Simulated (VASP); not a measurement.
The cell holds one Li (bcc) (100) slab, with vacuum along c, ions free to move until forces fall under 0.03 eV/Å, no reconstruction beyond this cell, dipole correction on.

Consider the following.

```yaml
crystal:
  lattice:
    - [3.42910, 0.00000, 0.00000]
    - [0.00000, 3.42910, 0.00000]
    - [0.00000, 0.00000, 31.88378]
  atoms:
    - { symbol: Li, position: [0.50000, 0.00000, 0.25689] }
    - { symbol: Li, position: [0.00000, 0.50000, 0.31293] }
    - { symbol: Li, position: [0.50000, 0.00000, 0.36521] }
    - { symbol: Li, position: [0.00000, 0.50000, 0.41936] }
    - { symbol: Li, position: [0.50000, 0.00000, 0.47342] }
    - { symbol: Li, position: [0.00000, 0.50000, 0.52658] }
    - { symbol: Li, position: [0.50000, 0.00000, 0.58064] }
    - { symbol: Li, position: [0.00000, 0.50000, 0.63479] }
    - { symbol: Li, position: [0.50000, 0.00000, 0.68707] }
    - { symbol: Li, position: [0.00000, 0.50000, 0.74311] }
```

Method: PBE GGA, VASP's PBE PAW potentials (set 64) (plane waves; VASP). Numerical set-up: 450 eV cut-off, 8×8×1 Γ-centred mesh, first-order Methfessel-Paxton smearing of 0.10 eV, potentials Li_sv.

Slab and bulk use different k-meshes, so the surface energy is good to a few per cent at best.

| Property | Value |
|---|---|
| surface energy | 0.43 J/m² |
| work function | 2.98 eV |
| band gap (on the k-mesh) | none (metal, semimetal or under 0.01 eV) |

The cell is a thin slab with vacuum, built from Li (bcc): (100) face.
